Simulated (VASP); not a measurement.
These are PBE GGA with D4 dispersion, VASP's PBE PAW potentials (set 64) (plane waves; VASP 6.6.1) values and carry that method's errors.

The input files of a VASP run:

**KPOINTS**
```
Automatic
0
G
8 8 8
```

### POSCAR
```
NaCl
1
    0.0000000000     2.7608950178     2.7608950178
    2.7608950178     0.0000000000     2.7608950178
    2.7608950178     2.7608950178     0.0000000000
Na Cl
1 1
Direct
  0.0000000000   0.0000000000   0.0000000000
  0.5000000000   0.5000000000   0.5000000000
```

**INCAR**
```
! general
SYSTEM=NaCl
PREC  =Accurate
ENCUT =520
LREAL =.False.
LASPH =.True.

! electronic loop
EDIFF =1E-7
NELM  =100
ALGO  =Normal

! smearing
ISMEAR=0
SIGMA =0.05

! functional
GGA   =PE
IVDW  =13

! ions
ISIF  =2

! output
LWAVE =.False.
LCHARG=.False.
```

POTCAR, in this order: Na_pv Cl (PBE.64 set). Program: vasp_std.

Question: What will the output report for the number of irreducible k-points (NKPTS), largest plane-wave count, number of space-group operations, FFT grid (NGX, NGY, NGZ)?

Answer: 
| Item | Result |
|---|---|
| number of irreducible k-points (NKPTS) | 29 |
| largest plane-wave count | 1158 |
| number of space-group operations | 48 |
| FFT grid (NGX, NGY, NGZ) | 30 × 30 × 30 |

The compound is NaCl in the rock salt structure. This cell is one point of a volume scan, at 0.94 of the reference volume.
